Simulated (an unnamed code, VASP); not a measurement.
# Cross-check of TiO2 between VASP and the unnamed code, part 2 of 2

One calculation is typed for both programs; each brings its own data sets. How far apart do they land? Of the first pair: The structure shown is the start of the unnamed-code relaxation below; VASP solves that cell, so the two are compared at the walk's first step.

VASP 6.6.1 and the unnamed code.

So far. Step 3 (VASP: single point, PBE, start cell): The run ends at a pressure of -3.91 GPa, with forces up to 2.6 eV/Å.

**6. VASP: zone-centre phonons, PBE, pair 2**

Level of this step: PBE, no spin polarisation; plane waves and PAW (Ti_sv, O) (VASP).

The same cell, functional and mesh now go to VASP, with its own data sets.

Input file INCAR:

```
SYSTEM = TiO2
PREC = Accurate
ENCUT = 600
EDIFF = 1E-08
NELM = 120
ISMEAR = 0
SIGMA = 0.01
LREAL = .FALSE.
ALGO = Normal
GGA = PE
NBANDS = 18
LASPH = .TRUE.
LORBIT = 11
LWAVE = .FALSE.
LCHARG = .FALSE.
ISIF = 2
IBRION = 8
GGA_COMPAT = .FALSE.
EFERMI = MIDGAP
NELMDL = -8
KPAR = 2
```

Input file POSCAR:

```
TiO2
1.0
    2.7952008508      0.0000000000      0.0000000000
   -1.3976004254      2.4207149455      0.0000000000
    0.0000000000      0.0000000000     28.7000000000
Ti O
1 2
Direct
    0.3333333333      0.6666666667      0.3484320557
    0.6666666666      0.3333333334      0.3881385627
    0.6666666666      0.3333333334      0.3087255487
```

Input file KPOINTS:

```
Automatic mesh
0
Gamma
12 12 1
0 0 0
```

Potentials, in the order of the species: Ti_sv and O (PBE family, release 64).

Launch:

```
$ mpirun -np 2 vasp_std
```

Numbers of over 12 decimals in the logs are rounded to 6 here.

Log:

```text
[... set-up lines as in an earlier step ...]
 entering main loop
       N       E                     dE             d eps       ncg     rms          rms(c)
DAV:   1     0.240443314082E+03    0.24044E+03   -0.12621E+04   836   0.120E+03
DAV:   2     0.507482726504E+01   -0.23537E+03   -0.22777E+03   914   0.311E+02
DAV:   3    -0.312893930693E+02   -0.36364E+02   -0.36197E+02  1048   0.125E+02
DAV:   4    -0.326572664869E+02   -0.13679E+01   -0.13661E+01   958   0.237E+01
[...]
DAV:  28    -0.250245242592E+02   -0.65370E-07   -0.11855E-09   450   0.363E-04    0.799E-05
DAV:  29    -0.250245243248E+02   -0.65590E-07   -0.24684E-09   490   0.406E-04    0.956E-05
DAV:  30    -0.250245243311E+02   -0.63578E-08   -0.79572E-11   442   0.180E-04
   1 F= -.25024524E+02 E0= -.25024524E+02  d E =0.000000E+00
 Linear response reoptimize wavefunctions to high precision
DAV:   1    -0.250245243369E+02   -0.57585E-08   -0.12320E-11   492   0.134E-04
DAV:   2    -0.250245243369E+02   -0.34561E-10    0.17304E-10   444   0.364E-05
 Linear response DOF=           4
 Linear response progress:
[...]
RMM:  16    -0.356827637111E+00    0.92293E-07   -0.52368E-08  6708   0.148E-04    0.542E-06
RMM:  17    -0.356827622417E+00    0.14694E-07   -0.41643E-08  6742   0.892E-05    0.682E-06
RMM:  18    -0.356827619071E+00    0.33464E-08   -0.83472E-09  6749   0.531E-05    0.578E-06
 first order change of Fermi-energy  -0.94897E-04
 force on displaced ion       2 direction 1 :  -2.055   0.005   0.004
 Linear response progress:
  Degree of freedom:   4/  4
       N       E                     dE             d eps       ncg     rms          rms(c)
RMM:   1    -0.430349626833E+00   -0.43035E+00    0.11493E-01  1506   0.400E+00
RMM:   2    -0.411121462612E+00    0.19228E-01   -0.15214E-02  1308   0.932E-01    0.320E-01
RMM:   3    -0.412094908483E+00   -0.97345E-03   -0.23778E-03  1350   0.314E-01    0.185E-01
RMM:   4    -0.413067902600E+00   -0.97299E-03   -0.18294E-03  1299   0.295E-01    0.155E-01
[...]
RMM:  22    -0.413061919040E+00    0.26105E-07    0.14017E-07  1643   0.347E-05    0.387E-06
RMM:  23    -0.413061904878E+00    0.14162E-07    0.75126E-08  1608   0.193E-05    0.179E-06
RMM:  24    -0.413061897876E+00    0.70022E-08    0.44927E-08  1495   0.146E-05    0.131E-06
 first order change of Fermi-energy  -0.19261E+01
 force on displaced ion       2 direction 3 :  -0.000  -0.000 -23.106
 Linear response finished
```

Hardware: 2 MPI ranks of Intel Xeon 6975P-C (Granite Rapids), shared host.

OUTCAR, selected parts (step 6):

```text
  Total        3.6883931      3.6883931      0.1047570      0.0000000     -0.0000000      0.0000000
  in kB       30.4305091     30.4305091      0.8642813      0.0000000     -0.0000000      0.0000000
  external PRESSURE =      20.5750999 kB  Pullay stress =       0.0000000 kB

 POSITION                                       TOTAL-FORCE (eV/Angst)
 -----------------------------------------------------------------------------------
     -0.00000      1.61381     10.00000        -0.000000      0.000000     -0.000000
      1.39760      0.80690     11.13958         0.000000      0.000000      0.082301
      1.39760      0.80690      8.86042         0.000000      0.000000     -0.082301
 -----------------------------------------------------------------------------------
    total drift:                                0.000001     -0.000001      0.000090

[... 2 further parts left out ...]
```

**7. Side by side**

What differs besides the data sets and the points named for the pairs above, as far as they apply: fixed occupations in the unnamed code, narrow Gaussian smearing in VASP; the unnamed code cuts the interaction across the vacuum, VASP repeats the sheet without a dipole correction; the cutoff is 420 eV in the unnamed code and 600 eV in VASP. Total energies have different zeros and are not compared.

Both answers:

| quantity | unnamed code | VASP | difference |
| --- | --- | --- | --- |
| optical mode 1 to 2 (imaginary, printed as negative) (cm⁻¹) | -236.5 | -231.1 | -5.4 |
| optical mode 3 to 4 (cm⁻¹) | 447.8 | 453.4 | -1.24 % |
| optical mode 5 (cm⁻¹) | 658.2 | 657.7 | +0.09 % |
| optical mode 6 (cm⁻¹) | 725.1 | 725.4 | -0.03 % |

Modes are paired by rising frequency, not by their patterns, so a pair may set unlike modes beside each other; they are those without the splitting of longitudinal modes. Where the cell holds vacuum, a pressure given here is an average over it and none of the material.

**8. VASP: zone-centre phonons, PBE, pair 3**

Second derivatives magnify differences that forces hide, and they need a tight electronic threshold.

INCAR is that of step 6.

Input file POSCAR:

```
TiO2
1.0
    2.7952008508      0.0000000000      0.0000000000
   -1.3976004254      2.4955824180      0.0000000000
    0.0000000000      0.0000000000     28.7000000000
Ti O
1 2
Direct
    0.3336099766      0.6672199532      0.3484320557
    0.6665283450      0.3330566901      0.3878952496
    0.6665283450      0.3330566901      0.3089688618
```

KPOINTS is that of step 6.

Launch:

```
$ mpirun -np 2 vasp_std
```

Log:

```text
[... set-up lines as in an earlier step ...]
 entering main loop
       N       E                     dE             d eps       ncg     rms          rms(c)
DAV:   1     0.243190272304E+03    0.24319E+03   -0.12606E+04  1884   0.120E+03
DAV:   2     0.333417598979E+01   -0.23986E+03   -0.23214E+03  2166   0.308E+02
DAV:   3    -0.316541608180E+02   -0.34988E+02   -0.34853E+02  2368   0.123E+02
DAV:   4    -0.329920061934E+02   -0.13378E+01   -0.13364E+01  2190   0.229E+01
[...]
DAV:  29    -0.250996267138E+02   -0.84095E-07   -0.54181E-10  1042   0.198E-04    0.264E-05
DAV:  30    -0.250996267365E+02   -0.22627E-07   -0.45393E-11  1044   0.125E-04    0.450E-05
DAV:  31    -0.250996267426E+02   -0.61141E-08    0.65846E-11  1016   0.107E-04
   1 F= -.25099627E+02 E0= -.25099627E+02  d E =0.000000E+00
 Linear response reoptimize wavefunctions to high precision
DAV:   1    -0.250996267491E+02   -0.64829E-08    0.16556E-10  1128   0.481E-05
DAV:   2    -0.250996267491E+02   -0.16371E-10    0.19792E-10  1008   0.173E-05
 Linear response DOF=           6
 Linear response progress:
[...]
RMM:  14    -0.357631884310E+00   -0.14601E-06   -0.53073E-07  3879   0.496E-04    0.188E-05
RMM:  15    -0.357631809505E+00    0.74805E-07    0.29690E-08  3931   0.290E-04    0.560E-06
RMM:  16    -0.357631799869E+00    0.96358E-08   -0.52563E-08  3674   0.184E-04    0.714E-06
 first order change of Fermi-energy  -0.48818E+00
 force on displaced ion       2 direction 2 :   0.000  -1.254   0.554
 Linear response progress:
  Degree of freedom:   6/  6
       N       E                     dE             d eps       ncg     rms          rms(c)
RMM:   1    -0.428052490939E+00   -0.42805E+00    0.11449E-01  3385   0.392E+00
RMM:   2    -0.409313464878E+00    0.18739E-01   -0.15630E-02  2980   0.942E-01    0.301E-01
RMM:   3    -0.410273943177E+00   -0.96048E-03   -0.23698E-03  3084   0.310E-01    0.174E-01
RMM:   4    -0.411157405797E+00   -0.88346E-03   -0.16770E-03  2907   0.285E-01    0.150E-01
[...]
RMM:  21    -0.411222458053E+00    0.34333E-07    0.20539E-07  3832   0.457E-05    0.554E-06
RMM:  22    -0.411222428906E+00    0.29146E-07    0.93995E-08  3400   0.461E-05    0.232E-06
RMM:  23    -0.411222425239E+00    0.36678E-08    0.63373E-08  3764   0.194E-05    0.110E-06
 first order change of Fermi-energy  -0.20510E+01
 force on displaced ion       2 direction 3 :  -0.000   0.610 -22.300
 Linear response finished
```

OUTCAR, selected parts (step 8):

```text
  Total        2.6260394      1.1584081      0.0899599      0.0000000      0.0000000      0.0000000
  in kB       21.0157543      9.2705462      0.7199339      0.0000000      0.0000000      0.0000000
  external PRESSURE =      10.3354114 kB  Pullay stress =       0.0000000 kB

 POSITION                                       TOTAL-FORCE (eV/Angst)
 -----------------------------------------------------------------------------------
      0.00000      1.66510     10.00000         0.000000      0.012270      0.000000
      1.39760      0.83117     11.13259        -0.000000     -0.006135      0.075935
      1.39760      0.83117      8.86741        -0.000000     -0.006135     -0.075935
 -----------------------------------------------------------------------------------
    total drift:                                0.000000     -0.000086      0.000054

[... 2 further parts left out ...]
```

**9. The unnamed code: zone-centre phonons, PBE, pair 3**

The same cell, functional and mesh now go to the unnamed code, which takes its cutoff from its data sets.

The cell is taken from a series of runs on this material, whose earlier steps may have relaxed, scaled, displaced or heated it; both programs get it as it stands.

Input file input.yaml:

```yaml
crystal:
  lattice:
    - [2.7952008508, 0.0, 0.0]
    - [-1.3976004254, 2.495582418, 0.0]
    - [0.0, 0.0, 28.7]
  atoms:
    - { symbol: Ti, position: [0.3336099766, 0.6672199532, 0.3484320557] }
    - { symbol: O, position: [0.666528345, 0.3330566901, 0.3878952496] }
    - { symbol: O, position: [0.666528345, 0.3330566901, 0.3089688618] }
  periodic: [true, true, false]
kpoints:
  mp_grid: { grid: [12, 12, 1] }
hamiltonian:
  xc: pbe
  pseudopotentials: { kind: paw, paw: { folder: soft_1 } }
scf:
  occupations: { method: fixed }
output:
  eigenvalues: true
phonons:
  method: dfpt
```

Launch:

```
$ dft run input.yaml --threads 4 --pin off --max-ram 16384MiB --backend cpu --events-out ev --progress --plain --runs-dir out
```

Log:

```text
[...]
Crystal: 3 atoms, lattice volume = 200.201 Å³
Basis set: ecut = 420 eV, 3927 PW (Γ), exchange–correlation on 40×40×384 points (8 copies of the dense FFT grid, shifted against one another)
Bands: 16, of which v1, the nominal top of the filled ones, is band 12 counted from 1 (11 counted from 0)
Symmetry: 4 space group operations
[...]
k-point 2: bands = [... 8 lower, -10.9882, -10.7577, -10.4270, -8.7139, -6.1888, -4.2877, -4.2346, -4.0729]
  k-point 42: bands = [... 8 lower, -11.6023, -10.7484, -10.6873, -8.8480, -7.3540, -4.7174, -3.7577, -3.6680]
[...]
ASR residual: 7.238e-5 → 0.000e0 eV/Å²; symmetrization residual: 4.323e-6 eV/Å²
[...]
ASR residual per site (eV/Å²): 2.30e-5 2.51e-5 7.24e-5
  Γ frequencies (cm⁻¹): -275.17 -265.91 0.00 0.00 0.00 425.32 428.73 631.38 721.70
[...]
[key lines of the parts left out:]
SCF converged after 16 iterations
Free energy (F): -3636.930837 eV
Fermi energy:    -8.639115 eV
```

It took 65 s on 4 threads of Arm Neoverse N1, shared host; peak memory 0.83 GiB.

**10. Side by side**

Both answers:

| quantity | unnamed code | VASP | difference |
| --- | --- | --- | --- |
| optical mode 1 (imaginary, printed as negative) (cm⁻¹) | -275.2 | -271.3 | -3.9 |
| optical mode 2 (imaginary, printed as negative) (cm⁻¹) | -265.9 | -263.2 | -2.7 |
| optical mode 3 (cm⁻¹) | 425.3 | 430.7 | -1.24 % |
| optical mode 4 (cm⁻¹) | 428.7 | 434.9 | -1.41 % |
| optical mode 5 (cm⁻¹) | 631.4 | 629.6 | +0.29 % |
| optical mode 6 (cm⁻¹) | 721.7 | 721.9 | -0.02 % |

Modes are paired by rising frequency, not by their patterns, so a pair may set unlike modes beside each other; they are those without the splitting of longitudinal modes. Where the cell holds vacuum, a pressure given here is an average over it and none of the material.

**11. Summary of results**

| Property | Result |
| --- | --- |
| r.m.s. force difference (single point, PBE, start cell) | 2.0 % of the r.m.s. force |
| r.m.s. difference of the optical zone-centre modes, each program's sorted by frequency (zone-centre phonons, PBE, pair 2) | 4.5 cm⁻¹ |
| difference in optical mode 3 to 4 (zone-centre phonons, PBE, pair 2) | -1.2 % |
| r.m.s. difference of the optical zone-centre modes, each program's sorted by frequency (zone-centre phonons, PBE, pair 3) | 3.9 cm⁻¹ |
| difference in optical mode 4 (zone-centre phonons, PBE, pair 3) | -1.4 % |

The r.m.s. force difference is 2.0 % of the r.m.s. force (single point, PBE, start cell), within the 3 % picked in this series as the mark of a large difference. Among the rows given in per cent, the largest difference of the zone-centre phonons, PBE, pair 2 pair is in optical mode 3 to 4, -1.2 %. Among the rows given in per cent, the largest difference of the zone-centre phonons, PBE, pair 3 pair is in optical mode 4, -1.4 %. 3 further pairs of this series are not shown here. Such differences can come from data sets, numerical settings and the points named under the comparisons, not from the functional's error against experiment.

[Lines on the potential files, build, host, timing and source positions are cut from VASP's logs without a mark.]

[Logs are printed without paths, hosts, clocks, repeated set-up lines and the standing remarks that a program may print on its own settings, such as how far it seeks lower states.]

[Hosts, paths, dates, database ids (printed as entryN), source tags and the programs' standing remarks are cut or masked in the printed files.]

[VASP runs that did not converge can be left out without a line of their own.]
